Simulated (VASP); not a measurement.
```xyz
4
Lattice="3.7138 0.0000 0.0000 0.0000 3.7138 0.0000 0.0000 0.0000 3.7138" Properties=species:S:1:pos:R:3 pbc="T T T"
Cu     0.0000     1.8569     1.8569
Cu     1.7569     0.0000     1.8569
Cu     1.8569     1.8569     0.0000
Au     0.0000     0.0000     0.0000
```

All values below come from PBEsol GGA, VASP's PBE PAW potentials (set 64) (plane waves; VASP 6.6.1). Numerical set-up: 480 eV cut-off, 8×8×8 Γ-centred mesh, first-order Methfessel-Paxton smearing of 0.10 eV, potentials Cu Au.

Task: Which forces act on the atoms, in eV/Å?

Result: 
```
atom      Fx     Fy     Fz
----  ------  -----  -----
Cu1   -0.234  0.000  0.000
Cu2    0.754  0.000  0.000
Cu3    0.030  0.000  0.000
Au4   -0.551  0.000  0.000
```

Task: Give the stress tensor in GPa (positive for a compressed cell).

Result: 
```
0.85  0.00  0.00
0.00  0.65  0.00
0.00  0.00  1.04
```
The pressure is its mean diagonal, 0.85 GPa.

The compound is Cu3Au in the L1_2 structure. This cell was strained or had an atom moved on purpose.
